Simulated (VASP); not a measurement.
These are LDA (Ceperley-Alder, Perdew-Zunger), VASP's LDA PAW potentials (set 64) (plane waves; VASP) values and carry that method's errors.

A VASP calculation is set up with these files.

**POSCAR**
```
NbO
1
    4.2103000000     0.0000000000     0.0000000000
    0.0000000000     4.2103000000     0.0000000000
    0.0000000000     0.0000000000     4.2103000000
Nb O
3 3
Direct
  0.0000000000   0.5000000000   0.5000000000
  0.5000000000   0.0000000000   0.5000000000
  0.5000000000   0.5000000000   0.0000000000
  0.5000000000   0.0000000000   0.0000000000
  0.0000000000   0.5000000000   0.0000000000
  0.0000000000   0.0000000000   0.5000000000
```

### KPOINTS
```
Automatic mesh
0
Gamma
4 4 4
0 0 0
```

INCAR:
```
# general
SYSTEM  = NbO
PREC    = Accurate
ENCUT   = 400   # plane-wave cut-off (eV)
LREAL   = .FALSE.
LASPH   = .TRUE.   # aspherical one-centre terms

# electronic loop
EDIFF   = 1E-6
NELM    = 100   # most electronic steps
ALGO    = Normal
LMAXMIX = 4   # l cut-off of mixed one-centre charges

# smearing
ISMEAR  = 0
SIGMA   = 0.2   # width (eV)

# ions
ISIF    = 2   # forces and stress, cell fixed

# output
LWAVE   = .FALSE.
LCHARG  = .FALSE.
```

POTCAR, in this order: Nb_sv O (LDA.64 set). Program: vasp_std.

At this cut-off the stress carries a Pulay error, which pulls relaxed volumes low.

### Question
What does the run give for the energy per atom (σ→0), pressure, band gap (on the k-mesh)?

### Answer

energy per atom (σ→0): -1029.0 kJ/mol of atoms
band gap (on the k-mesh): none (metal, semimetal or under 0.01 eV)
pressure: -12.84 GPa

### OSZICAR
```
...
DAV:   9    -0.640229740664E+02    0.90369E-03   -0.44262E-02  1064   0.128E+00    0.335E-01
DAV:  10    -0.640221906566E+02    0.78341E-03   -0.10681E-02  1032   0.697E-01    0.800E-02
DAV:  11    -0.640222000450E+02   -0.93884E-05   -0.77516E-04   992   0.221E-01    0.405E-02
DAV:  12    -0.640221771032E+02    0.22942E-04   -0.66799E-05  1088   0.558E-02    0.139E-02
DAV:  13    -0.640221783994E+02   -0.12962E-05   -0.37167E-05   888   0.285E-02    0.798E-03
DAV:  14    -0.640221770521E+02    0.13472E-05   -0.81592E-06   920   0.164E-02    0.107E-03
DAV:  15    -0.640221770997E+02   -0.47604E-07   -0.27623E-07   592   0.430E-03
   1 F= -.64022177E+02 E0= -.63990378E+02  d E =-.635978E-01
```

The structure comes from a measured NbO entry (Pm-3m) of the Crystallography Open Database, whose conditions weren't checked. The cell was not relaxed at this level. The k-mesh is coarse (spacing up to 0.37 per Å, 2π included), so the numbers may not be converged in it. The electron count is odd and the run is not spin-polarised, which forces a metal.
